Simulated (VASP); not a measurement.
VASP runs on MgTe (space group P6_3mc) share one base input (PBE GGA, plane waves, VASP's PBE PAW potentials (set 64)) and change the settings named in each case.

File KPOINTS:
```
kpoints
0
G
 4 4 3
0 0 0
```

INCAR:
```
ALGO=Normal   ! blocked Davidson
ISIF=2   ! forces and stress, cell fixed
SYSTEM=MgTe
EDIFF=1E-6
NELM=100   ! most electronic steps
ISMEAR=0   ! Gaussian
PREC=Accurate
LREAL=.FALSE.
LCHARG=.FALSE.
LWAVE=.FALSE.
LMAXMIX=4   ! l cut-off of mixed one-centre charges
SIGMA=0.01   ! width (eV)
LASPH=.TRUE.   ! aspherical one-centre terms
GGA=PE   ! PBE
ENCUT=300   ! plane-wave cut-off (eV)
```

POSCAR:
```
MgTe
14.9172720
  0.3085720365   0.0000000000   0.0000000000
 -0.1542859847   0.2672312337   0.0000000000
  0.0000000000   0.0000000000   0.5000000000
Mg Te
2 2
Direct
  0.3333330000   0.6666670000   0.9959900000
  0.6666670000   0.3333330000   0.4959900000
  0.3333330000   0.6666670000   0.3740100000
  0.6666670000   0.3333330000   0.8740100000
```

POTCAR, in this order: Mg Te (PBE.64 set). Program: vasp_std.

```json
[
 {"change": "base run", "E(σ→0) (eV/atom)": "-3.1952", "pressure (GPa)": "0.31"},
 {"change": "GGA = PS", "E(σ→0) (eV/atom)": "-3.4380", "pressure (GPa)": "[?]"},
 {"change": "GGA_COMPAT = .FALSE., LNONCOLLINEAR = .TRUE., LSORBIT = .TRUE., MAGMOM = 0.0 0.0 0.0 0.0 0.0 0.0 0.0 0.0 0.0 0.0 0.0 0.0, program vasp_ncl", "E(σ→0) (eV/atom)": "-3.2395", "pressure (GPa)": "0.35"},
 {"change": "KPOINTS 3×3×2 Γ-centred mesh", "E(σ→0) (eV/atom)": "-3.1671", "pressure (GPa)": "0.50"}
]
```

Task: Some entries are withheld; supply them.

Result: 
- GGA = PS, pressure (GPa): -0.76

Energies of different potentials or functionals have different zeros. Unless said otherwise, spin-orbit coupling is left out, though it shifts the bands of the heavy elements here.

Left out are runs that ran out of time, are held back, or changed the cell or the kind of run, fixed moments of cells without a moment, rows past the twelfth, gaps on odd meshes, pressures of charged cells and columns that move by less than the noise.

The structure comes from a computed database's MgTe entry; how it stands against other phases isn't given here. The cell was not relaxed at this level, its lattice was scaled by up to 2.5 %.
